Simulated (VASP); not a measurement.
Input:

```
CELL_PARAMETERS angstrom
      0.00000     2.23378     2.23378
      2.23378     0.00000     2.23378
      2.23378     2.23378     0.00000
ATOMIC_POSITIONS crystal
  Ta 0.00000 0.00000 0.00000
  C  0.50000 0.50000 0.50000
```

Level of theory: r2SCAN meta-GGA, VASP's PBE PAW potentials (set 64) (plane waves; VASP). Numerical set-up: 520 eV cut-off, 16×16×16 Γ-centred mesh, tetrahedra with Blöchl corrections, potentials Ta_pv C.

Problem. Give the energies of bands 5 to 10 at the high-symmetry points, in eV from the Fermi level.

Solution. 
```
band      Γ      X      U      L      W
----  -----  -----  -----  -----  -----
5     -1.38  -5.02  -6.21  -9.12  -5.64
6     -1.38  -4.63  -5.26  -5.84  -5.31
7     -1.38  -2.04  -4.17  -5.84  -5.31
8     -0.65  -2.04  -0.65   2.76   1.64
9     -0.65   2.53   3.20   2.76   1.64
10    -0.65   4.13   4.07   3.83   4.15
```

It has no gap at this level: it comes out as a metal or semimetal.

The compound is TaC in the rock salt structure. It was relaxed first. The electron count is odd and the run is not spin-polarised, which forces a metal.
